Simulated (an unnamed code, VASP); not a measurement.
# GeH (H-GeGe-H chair, 1 layer) in two plane-wave programs

One calculation is typed for both programs; each brings its own data sets. How far apart do they land? Of the first pair: The structure shown is the start of the unnamed-code relaxation below; VASP solves that cell, so the two are compared at the walk's first step.

Program: the unnamed code. Level of theory: plane waves, with VASP 6.6.1 beside it; PBE. Results are calculated unless marked as measured.

**1. Set-up**

The cell holds 4 atoms: 2 H and 2 Ge. Cell: a = 3.960 Å, b = 3.960 Å, c = 18.820 Å, α = 90.0°, β = 90.0°, γ = 120.0°. Vacuum lies along c.

**2. The unnamed code: relaxation, PBE**

The unnamed code runs on its default PAW (the set named soft_2) files.

The two programs are compared at the cell with which this relaxation starts, whose forces are those of its first step.

input.yaml

```yaml
crystal:
  lattice:
    - [3.96, 0.0, 0.0]
    - [-1.98, 3.429460599, 0.0]
    - [0.0, 0.0, 18.82]
  atoms:
    - { symbol: H, position: [0.6666666667, 0.3333333333, 0.398512221] }
    - { symbol: Ge, position: [0.6666666667, 0.3333333333, 0.4787460149] }
    - { symbol: Ge, position: [0.3333333333, 0.6666666667, 0.5212539851] }
    - { symbol: H, position: [0.3333333333, 0.6666666667, 0.601487779] }
kpoints:
  mp_grid: { grid: [12, 12, 1] }
hamiltonian:
  xc: pbe
scf:
  occupations: { method: fermi_dirac, width: 0.05 }
  convergence: { dr2_threshold: 1.0e-08 }
efield:
  axis: 3
  dipole_correction: true
  ramp_position: 0.97
  ramp_width: 0.04
relax:
  f_tol: 0.01
  cell: { fix: [c, alpha, beta] }
output:
  write_potential: true
  write_density: true
  volumetric_format: npy
```

Run with:

```console
dft run input.yaml --threads 4 --pin off --max-ram 8192MiB --backend cpu --events-out ev --progress --plain --runs-dir out
```

Numbers of over 12 decimals in the logs are rounded to 6 here.

The program printed:

```text
Warning: relax.cell: scf.convergence.dr2_threshold = 1e-8 eV is looser than the 4e-10 eV advised for a relaxation that steers and ends on the stress (1e-10 eV for each atom of the cell: 4). What an SCF threshold leaves in a stress goes as its square root, and in the free energy as the threshold itself, and one threshold admits the most on a small cell: [figures from the program's tests cut] Set scf.convergence.dr2_threshold to 4e-10 eV or tighter. The threshold is an SCF's pass mark: one that does not reach it within its budget of iterations ends unconverged, or closes short of it on a stop that the run arms, and scf.convergence.dr2_threshold's page says what that costs each kind of run
Engine: dft, aarch64-unknown-linux-gnu
Pseudopotentials: kind: paw
Pseudopotential: H, paw, valence charge 1, recommended cutoff 420 eV (normal), H.paw
Pseudopotential: Ge, paw, valence charge 14, recommended cutoff 420 eV (normal), Ge.paw
Functional definition: PBE
  parameter kappa = 0.804
  parameter beta = 0.066725
  exchange = pbe_x(kappa = kappa, mu = beta*pi^2/3)
  correlation = pbe_c(beta = beta)
Crystal: 4 atoms, lattice volume = 255.588 Å³
Basis set: ecut = 420 eV, 5043 PW (Γ), exchange–correlation on 54×54×256 points (8 copies of the dense FFT grid, shifted against one another)
Bands: 19, of which v1, the nominal top of the filled ones, is band 15 counted from 1 (14 counted from 0)
Symmetry: 6 space group operations
k-points: 19 of 144 (time reversal used)
Non-local potential: H, projectors of the file, l = 0: 2, l = 1: 1
Non-local potential: Ge, projectors of the file, l = 0: 2, l = 1: 2, l = 2: 3, l = 3: 1
PAW form: soft (Blöchl's): semilocal exchange-correlation on the pseudo side does not see the compensation charge
PAW one-centre angular grid: H, 110 points (default); XC on 64 Gauss nodes
PAW one-centre angular grid: Ge, 590 points (default); XC on 64 Gauss nodes
Initial density: superposition of atomic densities (neutral atoms: chi_scale 0, normalization atom), corrected by the library's trained network
Initial wavefunctions: pseudopotential atomic-orbital guess
Functional: x = pbe(κ = 0.804, μ = 0.219515), c = pbe(β = 0.066725)
SCF iter   1: F=—  HF=-8621.246527 eV  |F-HF|=—  |Δ(HF+E_count)|=         —  Δρ=7.77e-4  dr2=5.15e-3  ethr=1.77e-3  p=-0.000 e·Å  D=-1.20e-4 V/Å  ΔV_dip=0.00 eV  dr2_dipole=9.58e-8  V_vac-E_F(+/−)=4.16/4.15 eV  ⟨swp⟩=6.3  Hψ=1895  notcnv=0
efield: sawtooth ramp at fractional position 0.9700 (set: `efield.ramp_position`, or a place that a band, a saddle search or an elastic batch's reference lends), width 0.0400; the density the first Hamiltonian is built on has a dipole p = -0.000 e·Å; the dipole correction subtracts the counter field D = -1.20e-4 V/Å, which shifts the + side's vacuum level by +0.00 eV against the − side's; the planar-averaged density in the ramp window peaks in size at 1.4e-5 e/Å³
preconditioner: auto → Resta (q_TF=auto, 1.909 Å⁻¹)  ε∞=1.6  [insulator: Δε(μ)=1.456 eV  Ē_g=9.331 eV  σ=0.050 eV  W_gap=1.00  n_scr=28 (ndim 8)  ℏωp=7.3 eV  f_vac=0.722  D(μ)=0.00/eV (n_scr^D=0)  ε∞_Penn≈1.6  vacuum switching on, ρ_ref=6.3e-3 e/Å³]
SCF iter   2: F=—  HF=-8621.245315 eV  |F-HF|=—  |Δ(HF+E_count)|=   1.21e-3  Δρ=4.59e-4  dr2=1.10e-3  ethr=1.72e-5  p=0.000 e·Å  D=2.24e-5 V/Å  ΔV_dip=-0.00 eV  dr2_dipole=4.50e-8  V_vac-E_F(+/−)=3.97/3.97 eV  ⟨swp⟩=2.0  Hψ=870  notcnv=0
SCF iter   3: F=—  HF=-8621.246046 eV  |F-HF|=—  |Δ(HF+E_count)|=   7.31e-4  Δρ=1.63e-4  dr2=1.79e-4  ethr=3.66e-6  p=-0.000 e·Å  D=-6.68e-5 V/Å  ΔV_dip=0.00 eV  dr2_dipole=7.68e-8  V_vac-E_F(+/−)=3.89/3.89 eV  ⟨swp⟩=2.0  Hψ=692  notcnv=0
SCF iter   4: F=—  HF=-8621.246501 eV  |F-HF|=—  |Δ(HF+E_count)|=   4.55e-4  Δρ=7.34e-5  dr2=1.23e-5  ethr=5.98e-7  p=0.000 e·Å  D=5.79e-5 V/Å  ΔV_dip=-0.00 eV  dr2_dipole=4.41e-8  V_vac-E_F(+/−)=3.83/3.83 eV  ⟨swp⟩=2.9  Hψ=681  notcnv=0
SCF iter   5: F=—  HF=-8621.246500 eV  |F-HF|=—  |Δ(HF+E_count)|=   6.88e-7  Δρ=1.64e-5  dr2=2.82e-6  ethr=4.11e-8  p=-0.000 e·Å  D=-1.59e-4 V/Å  ΔV_dip=0.00 eV  dr2_dipole=5.71e-7  V_vac-E_F(+/−)=3.82/3.82 eV  ⟨swp⟩=2.0  Hψ=665  notcnv=0
SCF iter   6: F=—  HF=-8621.246524 eV  |F-HF|=—  |Δ(HF+E_count)|=   2.39e-5  Δρ=9.36e-6  dr2=9.44e-7  ethr=9.39e-9  p=0.000 e·Å  D=1.13e-4 V/Å  ΔV_dip=-0.00 eV  dr2_dipole=1.96e-7  V_vac-E_F(+/−)=3.82/3.82 eV  ⟨swp⟩=2.3  Hψ=495  notcnv=0
SCF iter   7: F=—  HF=-8621.246524 eV  |F-HF|=—  |Δ(HF+E_count)|=   5.17e-7  Δρ=2.80e-6  dr2=6.66e-8  ethr=3.15e-9  p=0.000 e·Å  D=3.72e-5 V/Å  ΔV_dip=-0.00 eV  dr2_dipole=1.28e-8  V_vac-E_F(+/−)=3.82/3.82 eV  ⟨swp⟩=2.1  Hψ=420  notcnv=0
[...]
Initial wavefunctions: pseudopotential atomic-orbital guess (no wavefunctions were taken with the density)
iter 1 solved again at ethr=6.14e-7 eV; its pass at ethr=3.10e-3 eV (dr2=1.84e-4 eV) is discarded
SCF iter   1: F=—  HF=-8621.274750 eV  |F-HF|=—  |Δ(HF+E_count)|=         —  Δρ=6.77e-4  dr2=5.75e-5  ethr=6.14e-7  p=0.000 e·Å  D=5.38e-6 V/Å  ΔV_dip=-0.00 eV  dr2_dipole=8.74e-10  V_vac-E_F(+/−)=4.42/4.42 eV  ⟨swp⟩=2.4  Hψ=2717  notcnv=0
efield: sawtooth ramp at fractional position 0.9700 (set: `efield.ramp_position`, or a place that a band, a saddle search or an elastic batch's reference lends), width 0.0400; the density the first Hamiltonian is built on has a dipole p = 0.000 e·Å; the dipole correction subtracts the counter field D = 5.38e-6 V/Å, which shifts the + side's vacuum level by -0.00 eV against the − side's; the planar-averaged density in the ramp window peaks in size at 1.3e-6 e/Å³
preconditioner: auto → Resta (q_TF=auto, 1.892 Å⁻¹)  ε∞=1.6  [insulator: Δε(μ)=0.998 eV  Ē_g=9.050 eV  σ=0.050 eV  W_gap=1.00  n_scr=28 (ndim 8)  ℏωp=7.1 eV  f_vac=0.723  D(μ)=0.00/eV (n_scr^D=0)  ε∞_Penn≈1.6  vacuum switching on, ρ_ref=5.9e-3 e/Å³]
SCF iter   2: F=—  HF=-8621.297034 eV  |F-HF|=—  |Δ(HF+E_count)|=   2.23e-2  Δρ=3.39e-4  dr2=9.09e-6  ethr=1.92e-7  p=-0.000 e·Å  D=-5.63e-6 V/Å  ΔV_dip=0.00 eV  dr2_dipole=3.45e-10  V_vac-E_F(+/−)=4.43/4.43 eV  ⟨swp⟩=2.7  Hψ=549  notcnv=0
SCF iter   3: F=—  HF=-8621.306729 eV  |F-HF|=—  |Δ(HF+E_count)|=   9.70e-3  Δρ=1.55e-4  dr2=4.60e-6  ethr=3.03e-8  p=0.000 e·Å  D=1.92e-6 V/Å  ΔV_dip=-0.00 eV  dr2_dipole=2.11e-10  V_vac-E_F(+/−)=4.43/4.43 eV  ⟨swp⟩=3.0  Hψ=574  notcnv=0
SCF iter   4: F=—  HF=-8621.310690 eV  |F-HF|=—  |Δ(HF+E_count)|=   3.96e-3  Δρ=1.82e-5  dr2=4.23e-7  ethr=1.53e-8  p=-0.000 e·Å  D=-2.23e-5 V/Å  ΔV_dip=0.00 eV  dr2_dipole=8.46e-9  V_vac-E_F(+/−)=4.42/4.42 eV  ⟨swp⟩=3.9  Hψ=810  notcnv=0
SCF iter   5: F=—  HF=-8621.310773 eV  |F-HF|=—  |Δ(HF+E_count)|=   8.28e-5  Δρ=4.85e-6  dr2=6.05e-8  ethr=1.41e-9  p=0.000 e·Å  D=1.96e-5 V/Å  ΔV_dip=-0.00 eV  dr2_dipole=8.69e-9  V_vac-E_F(+/−)=4.42/4.42 eV  ⟨swp⟩=2.0  Hψ=675  notcnv=0
SCF iter   6: F=—  HF=-8621.310781 eV  |F-HF|=—  |Δ(HF+E_count)|=   8.38e-6  Δρ=1.49e-6  dr2=1.80e-8  ethr=2.02e-10  p=-0.000 e·Å  D=-1.50e-5 V/Å  ΔV_dip=0.00 eV  dr2_dipole=3.59e-9  V_vac-E_F(+/−)=4.42/4.42 eV  ⟨swp⟩=2.0  Hψ=663  notcnv=0
SCF iter   7: F=-8621.310782 eV  HF=-8621.310782 eV  |F-HF|=1.30e-7  |Δ(HF+E_count)|=   6.58e-7  Δρ=5.70e-7  dr2=7.07e-10  ethr=3.33e-11  p=-0.000 e·Å  D=-8.10e-7 V/Å  ΔV_dip=0.00 eV  dr2_dipole=6.87e-12  V_vac-E_F(+/−)=4.42/4.42 eV  ⟨swp⟩=10.8  Hψ=2304  notcnv=0
SCF 5 converged in 7 iterations: F = -8621.310782 eV  dr2 = 7.07e-10
relax step   5: F+E_penalty+E_count = -8621.31078181 eV  Δ(F+E_penalty+E_count) = -2.177e-3 eV  max|allowed force component| = 7.617e-3 eV/Å  Δτ_max = 0.0000 Å  P = -0.004 GPa  Ω = 270.091 Å³  fix = [c, alpha, beta]  reactions: c -0.001 GPa  stress off target by 5.07e-3 GPa on what of the cell is left free  SCF on the basis re-selected at this cell (its energy is not comparable with the rows above)  (7 SCF iters)
basis re-selected at this cell: Δ(F+E_penalty+E_count) = -2.177e-3 eV, ΔP = +0.006 GPa vs the last step (what re-selecting the basis moved, of the pressure what is left beyond the Pulay correction that the steps carried, after the strain that the cell walked since its last selection, with what the two solves' SCF thresholds leave and, on support functions, any second-order correction that the steps lacked; it is no measure of the basis error at this ecutwfc). The dense FFT grid was sized anew with the basis: this SCF ran on 30×30×128 points, the steps before it on 27×27×128, so part of this shift can come from that change (see relax.cell in the input reference). [rest of the remark cut]
WARN: The output density's exchange-correlation potential varies sharply where the density is thin. Do not read a vacuum level from v_tot or v_xc, or from such a field of the output density. On a cell that repeats whose density bears no net charge and no dipole along the vacuum's axis use v_es (v_loc + v_h of the components); under efield.dipole_correction with no amplitude use v_es + v_field, which holds any externa [...]
SCF converged after 7 iterations
Free energy (F): -8621.310782 eV
Harris-Foulkes:  -8621.310782 eV  (|F-HF|=1.30e-7)
Internal energy: -8621.310781 eV  (E = F + TS)
E sigma→0 (E₀):  -8621.310781 eV
Entropy (-TS):   -0.000001 eV (-0.000 meV/atom)
Fermi energy:    -2.136207 eV
Dipole field:    D = -0.000004 V/Å  (p = -0.000006 e·Å, saw-weighted, corrected)
Work function:   Φ+ = 4.4187 eV   Φ− = 4.4186 eV
Levels:          The Fermi level and band energies are counted from a zero that moves with the ramp; work functions are not
--- Per-component energies (eV) ---
  E_band       = -604.962638
  E_kinetic    = 248.010537
  E_local      = -18270.032837  (includes V_loc(G=0)·N_el)
  E_nonlocal   = 841.538033
  E_hartree    = 8678.058844
  E_xc         = -167.726072
  E_vxc        = -150.533825  (∫ρ·V_xc dr)
  E_paw        = -4042.363065  (= ΣΔE_a)
  E_vpaw       = -630.060526  (= ΣTr[D̂ρ^β])
  E_aug_tail   = -0.001945  (compensation charges beyond the density's cutoff)
  E_efield     = 0.000000  (sawtooth field / dipole correction)
  E_vefield    = 0.000022  (∫n·V_field dr)
  E_ewald      = 4091.205724
  E_smearing   = -0.000001  (= −TS)
  E_closure    = -0.000000  (closes the sum)
  Σ components = -8621.310782   (vs F -8621.310782, Δ=0.00e0)
--- Forces (eV/Å), atoms counted from 1 ---
  atom   1  H     -0.00000000    -0.00000000    -0.00117910
  atom   2  Ge    -0.00000000     0.00000000     0.00761784
  atom   3  Ge     0.00000000    -0.00000000    -0.00761626
  atom   4  H      0.00000000     0.00000000     0.00118044
  max |Σ_I F_I| component: 2.92e-6 eV/Å
--- Stress (GPa, compression-positive) ---
       -0.005069      -0.000000      -0.000000
        0.000000      -0.005069      -0.000000
       -0.000000      -0.000000      -0.000641
  P = ⅓ Tr σ = -0.0036 GPa (-0.036 kbar)
--- Band table (eV; the first three rows and the last of 19) ---
  k-point 0: bands = [... 11 lower, -8.8385, -5.0941, -2.6607, -2.6607, -1.6530, 1.1950, 1.4720, 1.4720]
  k-point 1: bands = [... 11 lower, -8.8455, -5.0994, -3.5413, -2.8140, -0.8387, 1.2543, 1.2871, 1.7378]
  k-point 2: bands = [... 11 lower, -8.8957, -5.1279, -4.6491, -3.1666, -0.2717, 1.3902, 1.5090, 2.2982]
  k-point 18: bands = [... 11 lower, -11.0313, -5.8315, -5.6624, -5.6624, 1.7201, 1.9236, 1.9236, 4.0820]
--- Relaxed structure (4 steps of the walk, 4 accepted, 1 SCFs on fresh bases) ---
  F+E_penalty+E_count = -8621.31078181 eV   max|allowed force component| = 7.617e-3 eV/Å   (the final SCF, on the basis selected at the relaxed cell)
  cell:  # Å, volume = 270.0913 Å³
    - [4.070804, 0.0, 0]
    - [-2.035402, 3.525420, 0]
    - [0, 0, 18.82]
  atoms:
    - { symbol: H, position: [0.666667, 0.333333, 0.398013] }
    - { symbol: Ge, position: [0.666667, 0.333333, 0.480458] }
    - { symbol: Ge, position: [0.333333, 0.666667, 0.519542] }
    - { symbol: H, position: [0.333333, 0.666667, 0.601987] }
```

The job ended after 8.4 s (4 threads of Arm Neoverse V2, shared host; peak memory 0.53 GiB).

[end of part 1 of 2]

[Lines on the potential files, build, host, timing and source positions are cut from VASP's logs without a mark.]

[Logs are printed without paths, hosts, clocks, repeated set-up lines and the standing remarks that a program may print on its own settings, such as how far it seeks lower states.]

[Hosts, paths, dates, database ids (printed as entryN), source tags and the programs' standing remarks are cut or masked in the printed files.]

[VASP runs that did not converge can be left out without a line of their own.]
